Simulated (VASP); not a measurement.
OSZICAR of a VASP run on InPd (space group Pm-3m):

**OSZICAR**
```
       N       E                     dE             d eps       ncg     rms          rms(c)
DAV:   1     0.121939498079E+03    0.12194E+03   -0.83216E+03  2651   0.135E+03
DAV:   2    -0.399091603712E+01   -0.12593E+03   -0.12230E+03  2674   0.322E+02
DAV:   3    -0.887158406170E+01   -0.48807E+01   -0.48563E+01  3185   0.714E+01
DAV:   4    -0.895285230628E+01   -0.81268E-01   -0.81241E-01  3249   0.829E+00
DAV:   5    -0.895582129940E+01   -0.29690E-02   -0.29690E-02  3548   0.135E+00    0.601E+00
DAV:   6    -0.879833824241E+01    0.15748E+00   -0.38075E-01  2940   0.920E+00    0.293E+00
DAV:   7    -0.876507860802E+01    0.33260E-01   -0.70108E-02  3335   0.490E+00    0.129E+00
DAV:   8    -0.875837841825E+01    0.67002E-02   -0.20854E-02  2772   0.138E+00    0.356E-01
DAV:   9    -0.875765184055E+01    0.72658E-03   -0.18602E-03  3227   0.747E-01    0.529E-02
DAV:  10    -0.875765311216E+01   -0.12716E-05   -0.36389E-05  3346   0.934E-02    0.217E-02
DAV:  11    -0.875765412196E+01   -0.10098E-05   -0.45537E-06  2933   0.201E-02    0.252E-03
DAV:  12    -0.875765445654E+01   -0.33458E-06   -0.26916E-07  3394   0.512E-03    0.194E-03
DAV:  13    -0.875765438399E+01    0.72550E-07   -0.16748E-08  2595   0.129E-03    0.576E-04
DAV:  14    -0.875765433930E+01    0.44691E-07   -0.20232E-09  1638   0.702E-04    0.250E-04
DAV:  15    -0.875765433973E+01   -0.42883E-09   -0.33024E-10  1449   0.180E-04
   1 F= -.87576543E+01 E0= -.87495454E+01  d E =-.162178E-01
 Linear response reoptimize wavefunctions
DAV:   1    -0.875765433896E+01    0.76625E-09   -0.10195E-10  1589   0.123E-04
DAV:   2    -0.875765433899E+01   -0.29104E-10   -0.35941E-11  1400   0.527E-05
 Linear response DOF=           2
 Linear response progress:
  Degree of freedom:   1/  2
       N       E                     dE             d eps       ncg     rms          rms(c)
RMM:   1    -0.226283551164E+00   -0.22628E+00   -0.37425E-02  7821   0.602E+00
RMM:   2    -0.229488244687E+00   -0.32047E-02   -0.14256E-02  9447   0.107E+00    0.686E-02
RMM:   3    -0.229303294118E+00    0.18495E-03   -0.12267E-03 10140   0.315E-01    0.343E-02
RMM:   4    -0.229100786786E+00    0.20251E-03   -0.13997E-04 10805   0.116E-01    0.256E-02
RMM:   5    -0.228982545094E+00    0.11824E-03   -0.19296E-05 11127   0.383E-02    0.657E-03
RMM:   6    -0.228959895977E+00    0.22649E-04   -0.34498E-06 10778   0.160E-02    0.200E-03
RMM:   7    -0.228960866755E+00   -0.97078E-06   -0.75608E-07 10949   0.625E-03    0.139E-03
RMM:   8    -0.228966151065E+00   -0.52843E-05   -0.18822E-07 10871   0.313E-03    0.268E-04
RMM:   9    -0.228965235790E+00    0.91528E-06   -0.18674E-09 11226   0.155E-03    0.365E-04
RMM:  10    -0.228965262317E+00   -0.26528E-07    0.10182E-07 11459   0.689E-04    0.338E-04
RMM:  11    -0.228965236563E+00    0.25754E-07    0.59491E-08 11447   0.346E-04    0.308E-04
RMM:  12    -0.228965174578E+00    0.61985E-07    0.50433E-08 10905   0.202E-04    0.143E-04
RMM:  13    -0.228965127708E+00    0.46870E-07    0.25399E-08 10878   0.152E-04    0.121E-04
RMM:  14    -0.228965148317E+00   -0.20610E-07    0.11964E-08 11194   0.892E-05    0.253E-05
RMM:  15    -0.228965154639E+00   -0.63214E-08    0.51046E-09 11004   0.587E-05    0.976E-06
 Linear response progress:
  Degree of freedom:   2/  2
       N       E                     dE             d eps       ncg     rms          rms(c)
RMM:   1    -0.255917157939E+00   -0.25592E+00   -0.24882E-01 10699   0.328E+00
RMM:   2    -0.256133620658E+00   -0.21646E-03   -0.20906E-02 10876   0.961E-01    0.708E-02
RMM:   3    -0.256365753011E+00   -0.23213E-03   -0.16829E-03 10486   0.262E-01    0.416E-02
RMM:   4    -0.256566526777E+00   -0.20077E-03   -0.21282E-04 10776   0.107E-01    0.174E-02
RMM:   5    -0.256663191218E+00   -0.96664E-04   -0.23393E-05 10895   0.369E-02    0.775E-03
RMM:   6    -0.256658983098E+00    0.42081E-05   -0.17562E-06 10583   0.114E-02    0.169E-03
RMM:   7    -0.256659896422E+00   -0.91332E-06   -0.23532E-07 10541   0.349E-03    0.130E-03
RMM:   8    -0.256657489537E+00    0.24069E-05   -0.40299E-08 11028   0.128E-03    0.684E-04
RMM:   9    -0.256653757412E+00    0.37321E-05   -0.11835E-08 10984   0.535E-04    0.134E-04
RMM:  10    -0.256654836563E+00   -0.10792E-05   -0.39111E-09 10321   0.238E-04    0.719E-05
RMM:  11    -0.256654938206E+00   -0.10164E-06   -0.81506E-09 11389   0.122E-04    0.440E-05
RMM:  12    -0.256654968034E+00   -0.29828E-07   -0.75523E-09 11170   0.768E-05    0.376E-06
RMM:  13    -0.256655017278E+00   -0.49244E-07   -0.84885E-09 10382   0.593E-05    0.120E-06
RMM:  14    -0.256655024872E+00   -0.75937E-08   -0.77187E-09  8859   0.535E-05    0.457E-06
 Linear response finished
```

**Question.** Which electronic solver shows in the log?

**Answer.** The ground state is solved by blocked Davidson throughout (DAV lines), as the INCAR's ALGO = Normal asks. The RMM lines belong to the linear-response part that follows (IBRION = 8), and don't mean that ALGO was Fast or VeryFast.

**Question.** Can the final energy be trusted as converged?

**Answer.** The calculation finished and met its thresholds. It stopped with EDIFF = 1E-8, NELM = 100 (PBE GGA, plane waves, VASP's PBE PAW potentials (set 64)).

The structure comes from a computed database's InPd entry; how it stands against other phases isn't given here. The cell was not relaxed at this level. The run is one of a series of settings (EDIFF = 1E-8, IBRION = 8, LEPSILON = .FALSE., NSW = 1 against the base run), some of them coarse on purpose. The electron count is odd and the run is not spin-polarised, which forces a metal.
